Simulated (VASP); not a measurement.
Here is the system:

```xyz
2
Lattice="0.0000 3.2812 3.2812 3.2812 0.0000 3.2812 3.2812 3.2812 0.0000" Properties=species:S:1:pos:R:3 pbc="T T T"
Sn     6.5624     3.2812     3.2812
Sn     1.6406     1.6406     1.6406
```

All values below come from r2SCAN meta-GGA, VASP's PBE PAW potentials (set 64) (plane waves; VASP 6.6.1). Numerical set-up: 520 eV cut-off, 11×11×11 Γ-centred mesh, tetrahedra with Blöchl corrections, potentials Sn_d, no spin–orbit coupling (which would split the threefold level at Γ markedly).

### Question
Give the energies of bands 12 to 17 at the high-symmetry points, in eV from the Fermi level.

### Answer

```
band      Γ      X      U      L      W
----  -----  -----  -----  -----  -----
12    -0.61  -7.75  -7.25  -6.47  -7.69
13     0.00  -2.57  -3.45  -1.22  -3.12
14     0.00  -2.57  -2.21  -1.22  -3.12
15     0.00   0.95   1.22   0.06   3.55
16     2.21   0.95   3.51   3.35   3.55
17     2.21   7.94   5.95   3.35   4.21
```

It has no gap at this level: it comes out as a metal or semimetal.

The compound is Sn in the diamond structure, grey tin, stable below 13 °C. It was relaxed first.
